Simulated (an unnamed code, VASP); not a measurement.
# SiGeO4 (amorphous 50SiO2-50GeO2 (mol %)) in two plane-wave programs, part 2 of 2

Wanted: the spread between two codes on one cell, functional and k mesh. Of the first pair: The structure shown is the start of the unnamed-code relaxation below; VASP solves that cell, so the two are compared at the walk's first step.

VASP 6.6.1 and the unnamed code.

So far. Step 3 (VASP: single point, PBE, start cell, pair 1): The run ends at a pressure of 19.58 GPa, with forces up to 2.2 eV/Å.

## Step 6: VASP: single point, PBE, relaxed atoms in a fixed cell, pair 2

Level of this step: PBE; plane waves and PAW (Si, Ge_d, O) (VASP).

The same cell, functional and mesh now go to VASP, with its own data sets.

Contents of INCAR:

```
SYSTEM = SiGeO4
PREC = Accurate
ENCUT = 600
EDIFF = 1E-06
NELM = 120
ISMEAR = 0
SIGMA = 0.01
LREAL = Auto
ALGO = Normal
GGA = PE
NBANDS = 408
LORBIT = 11
LWAVE = .FALSE.
LCHARG = .FALSE.
ISIF = 2
LASPH = .TRUE.
GGA_COMPAT = .FALSE.
EFERMI = MIDGAP
NCORE = 2
```

Contents of POSCAR:

```
SiGeO4
1.0
   10.5999700000     -0.1505700000     -0.0937500000
   -0.1505700000     10.6935700000     -0.1411000000
   -0.0937500000     -0.1411000000     11.1039700000
Si Ge O
16 16 64
Direct
    0.4914400000      0.2328100000      0.6394900000
    0.4459800000      0.1494200000      0.8928200000
    0.8211700000      0.1111200000      0.6657400000
    0.2372000000      0.9672900000      0.2276500000
    0.7110600000      0.8800300000      0.7275200000
    0.1283100000      0.8439800000      0.4470100000
    0.4617600000      0.6099200000      0.3777700000
    0.8041700000      0.3035900000      0.8918800000
    0.0891200000      0.7574900000      0.9875200000
    0.0304700000      0.3627700000      0.0195800000
    0.7166400000      0.7094500000      0.1309000000
    0.6138800000      0.4729900000      0.7764800000
    0.0630000000      0.4686000000      0.6298400000
    0.8446100000      0.3329400000      0.5012400000
    0.8530000000      0.8937000000      0.9747000000
    0.5364700000      0.5043200000      0.1341600000
    0.1069100000      0.9951600000      0.6744500000
    0.6726900000      0.5392200000      0.5350800000
    0.1995100000      0.2499600000      0.6393300000
    0.0519000000      0.2404000000      0.3716900000
    0.5600400000      0.1631600000      0.3712400000
    0.6485900000      0.2190700000      0.1036400000
    0.8265200000      0.7896700000      0.4996700000
    0.3071800000      0.2409300000      0.2693900000
    0.1794800000      0.5796600000      0.4145900000
    0.5905000000      0.8696300000      0.3383900000
    0.9989800000      0.0841300000      0.1337600000
    0.1611500000      0.7022500000      0.7565400000
    0.3192600000      0.3662700000      0.0183500000
    0.4702800000      0.7190000000      0.8123800000
[... 60 atom lines left out ...]
    0.6947000000      0.4055500000      0.8799400000
    0.4516100000      0.2825800000      0.3391000000
    0.5495000000      0.5487500000      0.2751000000
    0.9752000000      0.8274300000      0.4445800000
    0.5148600000      0.5650100000      0.8403100000
    0.6231200000      0.6051600000      0.0656600000
```

Contents of KPOINTS:

```
Automatic mesh
0
Gamma
1 1 1
0 0 0
```

PAW data sets: Si, Ge_d and O (PBE family, release 64).

Started as:

```console
> mpirun -np 8 vasp_gam
```

Output:

```text
[... set-up lines as in an earlier step ...]
 entering main loop
       N       E                     dE             d eps       ncg     rms          rms(c)
DAV:   1     0.228165356509E+05    0.22817E+05   -0.24345E+05  1120   0.400E+03
DAV:   2     0.496452986866E+04   -0.17852E+05   -0.16631E+05   824   0.122E+03
DAV:   3    -0.671190983134E+02   -0.50316E+04   -0.47255E+04   888   0.396E+02
DAV:   4    -0.737215609793E+03   -0.67010E+03   -0.65580E+03   952   0.165E+02
[...]
DAV:  16    -0.677414937832E+03   -0.45519E-05   -0.90716E-05  1128   0.382E-02    0.734E-03
DAV:  17    -0.677414938696E+03   -0.86421E-06   -0.30989E-05  1144   0.226E-02    0.485E-03
DAV:  18    -0.677414938323E+03    0.37311E-06   -0.58868E-06   704   0.145E-02
   1 F= -.67741494E+03 E0= -.67741494E+03  d E =0.000000E+00
```

Parts of OUTCAR (step 6):

```text
  Total       38.0301327     40.5723378     37.2548164      0.5123906     -2.3643194     -4.7587533
  in kB       48.4313214     51.6688160     47.4439571      0.6525287     -3.0109575     -6.0602658
  external PRESSURE =      49.1813649 kB  Pullay stress =       0.0000000 kB

 POSITION                                       TOTAL-FORCE (eV/Angst)
 -----------------------------------------------------------------------------------
      5.11424      2.32534      7.02196         0.032076     -0.002205     -0.019289
      4.62117      1.40471      9.85095        -0.000331     -0.028859     -0.010801
      8.62523      0.97069      7.29969        -0.018235      0.018863     -0.019603
      2.34733     10.27595      2.36910         0.013707     -0.049185      0.013013
      7.33650      9.20095      7.88753        -0.043246     -0.007709      0.021675
      1.19110      8.94277      4.83247        -0.003377      0.003056     -0.039659
      4.76739      6.39939      4.06540        -0.014920      0.003390      0.001501
      8.39485      2.99953      9.78518        -0.005598     -0.010745     -0.015601
[...]
1.63840      4.32020     10.90455         0.089800     -0.023453      0.015573
      6.01091      1.72862      5.79845        -0.002638     -0.000375     -0.067779
      6.09926      3.79048      1.17937         0.042754     -0.102049     -0.012233
      8.53122      6.71945      2.28801         0.065528     -0.024508     -0.014411
      9.62350      4.22684      6.59454         0.006696     -0.009147     -0.003581
[...]
-----------------------------------------------------------------------------------
    total drift:                                0.002976     -0.015727      0.014286

  FREE ENERGIE OF THE ION-ELECTRON SYSTEM (eV)
  ---------------------------------------------------
  free  energy   TOTEN  =      -677.4149383228 eV

  energy  without entropy=     -677.4149383228  energy(sigma->0) =     -677.41493832

[... 1 part as in an earlier step ...]

[... 2 further parts left out ...]
[key lines of the parts left out:]
E-fermi :   2.9624
```

The run ends at a pressure of 4.92 GPa, with forces up to 0.11 eV/Å.

## Step 7: Comparison

What differs besides the data sets and the points named for the pairs above, as far as they apply: the cutoff is 420 eV in the unnamed code and 600 eV in VASP (PREC = Accurate, projectors in real space). Total energies have different zeros and are not compared.

Both answers:

| quantity | unnamed code | VASP | difference |
| --- | --- | --- | --- |
| pressure (GPa) | 5.24 | 4.92 | +0.32 |
| gap on the k mesh (eV) | 3.611 | 3.587 | +0.024 |

Forces on 7 of the 96 atoms, those with the largest forces and the largest differences (eV/Å; atoms numbered as in POSCAR):

| atom | unnamed code x, y, z | VASP x, y, z |
| --- | --- | --- |
| O36 | 0.002, 0.002, -0.002 | 0.090, -0.023, 0.016 |
| O38 | 0.001, -0.007, -0.005 | 0.043, -0.102, -0.012 |
| O50 | 0.006, -0.006, -0.002 | 0.082, -0.021, -0.012 |
| O84 | -0.002, -0.003, 0.000 | -0.051, -0.061, 0.042 |
| O85 | -0.001, -0.003, 0.002 | -0.082, -0.007, 0.028 |
| O88 | 0.008, -0.010, -0.007 | 0.080, 0.058, 0.006 |
| O94 | -0.007, -0.001, 0.001 | -0.080, -0.023, 0.041 |

The forces differ by 30 meV/Å r.m.s., where the r.m.s. force is 0.005 eV/Å in the unnamed code and 0.031 eV/Å in VASP: the atoms lie near their places of rest in the unnamed code, so a percentage would say little (all taken over all components). A gap on the mesh is an upper bound, since the band edges may lie between its points.

## Step 8: Summary of results

- r.m.s. force difference (single point, PBE, start cell, pair 1): 7.9 % of the r.m.s. force
- r.m.s. force difference (single point, PBE, relaxed atoms in a fixed cell, pair 2): 30 meV/Å

**Reading.** The r.m.s. force difference is 7.9 % of the r.m.s. force (single point, PBE, start cell, pair 1), beyond the 3 % picked in this series as the mark of a large difference. What causes the difference of the single point, PBE, start cell, pair 1 pair stays open here. What causes the difference of the single point, PBE, relaxed atoms in a fixed cell, pair 2 pair stays open here. How closely two codes agree says nothing of how well the functional describes the real material.

[Lines on the potential files, build, host, timing and source positions are cut from VASP's logs without a mark.]

[Logs are printed without paths, hosts, clocks, repeated set-up lines and the standing remarks that a program may print on its own settings, such as how far it seeks lower states.]

[Hosts, paths, dates, database ids (printed as entryN), source tags and the programs' standing remarks are cut or masked in the printed files.]

[VASP runs that did not converge can be left out without a line of their own.]
